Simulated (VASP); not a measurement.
Computed with LDA (Ceperley-Alder, Perdew-Zunger), VASP's LDA PAW potentials (set 64) (plane waves; VASP 6.6.1).

The input files of a VASP run:

File KPOINTS:
```
Automatic mesh
0
Gamma
9 9 5
0 0 0
```

### INCAR
```
SYSTEM = ZrSe2
PREC = Accurate
ENCUT = 400
EDIFF = 1E-6
NELM = 100
ALGO = Normal
LREAL = .FALSE.
LASPH = .TRUE.
ISMEAR = 1
SIGMA = 0.1
LMAXMIX = 4
LWAVE = .FALSE.
LCHARG = .FALSE.
IBRION = 2
ISIF = 3
NSW = 60
EDIFFG = -0.02
```

**POSCAR**
```
ZrSe2
1.0
  3.7104081333   0.0000000000   0.0000000000
 -1.8552040667   3.2133079615   0.0000000000
  0.0000000000   0.0000000000   5.8940318146
Zr Se
1 2
Cartesian
  3.7104081333   0.0000000000   0.0000000000
  1.8552059218   1.0711015827   4.3167345751
 -0.0000018552   2.1422063788   1.5772972395
```

POTCAR, in this order: Zr_sv Se (LDA.64 set). Program: vasp_std.

What VASP printed:

**OSZICAR**
```
       N       E                     dE             d eps       ncg     rms          rms(c)
DAV:   1     0.144523816382E+03    0.14452E+03   -0.10352E+04  1600   0.112E+03
DAV:   2    -0.155201294588E+02   -0.16004E+03   -0.15798E+03  2192   0.280E+02
DAV:   3    -0.229283100882E+02   -0.74082E+01   -0.73926E+01  2576   0.571E+01
DAV:   4    -0.231398648133E+02   -0.21155E+00   -0.21153E+00  2280   0.815E+00
DAV:   5    -0.231424899470E+02   -0.26251E-02   -0.26251E-02  2376   0.836E-01    0.149E+01
DAV:   6    -0.217523503890E+02    0.13901E+01   -0.69432E+00  1904   0.138E+01    0.623E+00
DAV:   7    -0.216648642764E+02    0.87486E-01   -0.53201E-01  1928   0.425E+00    0.288E+00
DAV:   8    -0.216537735238E+02    0.11091E-01   -0.10625E-01  2256   0.189E+00    0.519E-01
DAV:   9    -0.216527759568E+02    0.99757E-03   -0.14043E-02  1936   0.908E-01    0.217E-01
DAV:  10    -0.216527647596E+02    0.11197E-04   -0.19561E-03  2496   0.267E-01    0.905E-02
DAV:  11    -0.216527196217E+02    0.45138E-04   -0.37387E-04  2008   0.103E-01    0.255E-02
DAV:  12    -0.216527180097E+02    0.16120E-05   -0.37873E-05  2040   0.407E-02    0.400E-03
DAV:  13    -0.216527173338E+02    0.67595E-06   -0.42927E-06  1848   0.103E-02
   1 F= -.21652717E+02 E0= -.21652608E+02  d E =-.216527E+02
       N       E                     dE             d eps       ncg     rms          rms(c)
DAV:   1    -0.216584366189E+02   -0.57186E-02   -0.22317E-01  1608   0.406E+00    0.578E-01
DAV:   2    -0.216548243196E+02    0.36123E-02   -0.13353E-02  2048   0.824E-01    0.234E-01
DAV:   3    -0.216537885849E+02    0.10357E-02   -0.31904E-03  2056   0.457E-01    0.867E-02
DAV:   4    -0.216537422686E+02    0.46316E-04   -0.44170E-04  2488   0.123E-01    0.639E-02
DAV:   5    -0.216537548661E+02   -0.12597E-04   -0.42273E-05  2648   0.407E-02    0.249E-02
DAV:   6    -0.216537588013E+02   -0.39353E-05   -0.28908E-05  2608   0.335E-02    0.677E-03
DAV:   7    -0.216537589608E+02   -0.15944E-06   -0.10648E-06  1344   0.836E-03
   2 F= -.21653759E+02 E0= -.21653643E+02  d E =-.104163E-02
       N       E                     dE             d eps       ncg     rms          rms(c)
DAV:   1    -0.216539376396E+02   -0.17884E-03   -0.74597E-03  1624   0.743E-01    0.105E-01
DAV:   2    -0.216538177442E+02    0.11990E-03   -0.44786E-04  2056   0.151E-01    0.431E-02
DAV:   3    -0.216537831745E+02    0.34570E-04   -0.10814E-04  2048   0.839E-02    0.157E-02
DAV:   4    -0.216537816340E+02    0.15405E-05   -0.14966E-05  2480   0.227E-02    0.117E-02
DAV:   5    -0.216537820436E+02   -0.40959E-06   -0.10334E-06  1000   0.747E-03
   3 F= -.21653782E+02 E0= -.21653668E+02  d E =-.106471E-02
       N       E                     dE             d eps       ncg     rms          rms(c)
DAV:   1    -0.216576908616E+02   -0.39092E-02   -0.15592E-01  1600   0.336E+00    0.439E-01
DAV:   2    -0.216546460107E+02    0.30449E-02   -0.16199E-02  1880   0.914E-01    0.172E-01
DAV:   3    -0.216540816359E+02    0.56437E-03   -0.17517E-03  2120   0.240E-01    0.697E-02
DAV:   4    -0.216539739171E+02    0.10772E-03   -0.55591E-04  2432   0.155E-01    0.429E-02
DAV:   5    -0.216539828412E+02   -0.89241E-05   -0.26096E-05  2040   0.369E-02    0.228E-02
DAV:   6    -0.216539866558E+02   -0.38146E-05   -0.20297E-05  2608   0.273E-02    0.400E-03
DAV:   7    -0.216539865764E+02    0.79435E-07   -0.72800E-07   984   0.661E-03
   4 F= -.21653987E+02 E0= -.21653881E+02  d E =-.204533E-03
       N       E                     dE             d eps       ncg     rms          rms(c)
DAV:   1    -0.216545868037E+02   -0.60015E-03   -0.21094E-02  1600   0.124E+00    0.161E-01
DAV:   2    -0.216541771372E+02    0.40967E-03   -0.21381E-03  1896   0.333E-01    0.632E-02
DAV:   3    -0.216541013504E+02    0.75787E-04   -0.23429E-04  2136   0.883E-02    0.255E-02
DAV:   4    -0.216540872899E+02    0.14060E-04   -0.72973E-05  2424   0.563E-02    0.159E-02
DAV:   5    -0.216540885117E+02   -0.12217E-05   -0.35159E-06  1856   0.136E-02    0.822E-03
DAV:   6    -0.216540889980E+02   -0.48632E-06   -0.26177E-06  1824   0.997E-03
   5 F= -.21654089E+02 E0= -.21653979E+02  d E =-.306954E-03
```

**OUTCAR**
```
------------------------ aborting loop because EDIFF is reached ----------------------------------------
  FORCE on cell =-STRESS in cart. coord.  units (eV):
  Direction    XX          YY          ZZ          XY          YZ          ZX
  --------------------------------------------------------------------------------------
  Total       -0.0004658     -0.0004658      0.0076494      0.0000000     -0.0000000     -0.0000000
  in kB       -0.0106526     -0.0106526      0.1749540      0.0000000     -0.0000000     -0.0000000
  external PRESSURE =       0.0512163 kB  Pullay stress =       0.0000000 kB
  volume of cell :       70.05
      direct lattice vectors                 reciprocal lattice vectors
     3.693961892  0.000000000  0.000000000     0.270712051  0.156295663 -0.000000000
    -1.846980946  3.199065095 -0.000000000    -0.000000000  0.312591326 -0.000000000
     0.000000000  0.000000000  5.927865737    -0.000000000  0.000000000  0.168694779
  FREE ENERGIE OF THE ION-ELECTRON SYSTEM (eV)
  ---------------------------------------------------
  free  energy   TOTEN  =       -21.6540889980 eV

  energy  without entropy=      -21.6537586582  energy(sigma->0) =      -21.65397888

 reached required accuracy - stopping structural energy minimisation
```
(Selected blocks of OUTCAR.)

**CONTCAR**
```
ZrSe2
   1.00000000000000
     3.6939618916666013    0.0000000000002561    0.0000000000000000
    -1.8469809458828572    3.1990650949938590   -0.0000000000000000
     0.0000000000000000    0.0000000000000000    5.9278657373359147
  Zr              Se
     1     2
Direct
     0.0000000000000000    0.0000000000000000    0.0000000000000000
     0.6666669999999968    0.3333330000000032    0.7321962860972918
     0.3333330000000032    0.6666669999999968    0.2678037139027081
```

The structure comes from a computed database's ZrSe2 entry (P-3m1); how it stands against other phases isn't given here. This run relaxes it. Symmetry was kept, so distortions that lower it aren't found. The start is the result of an earlier pass.
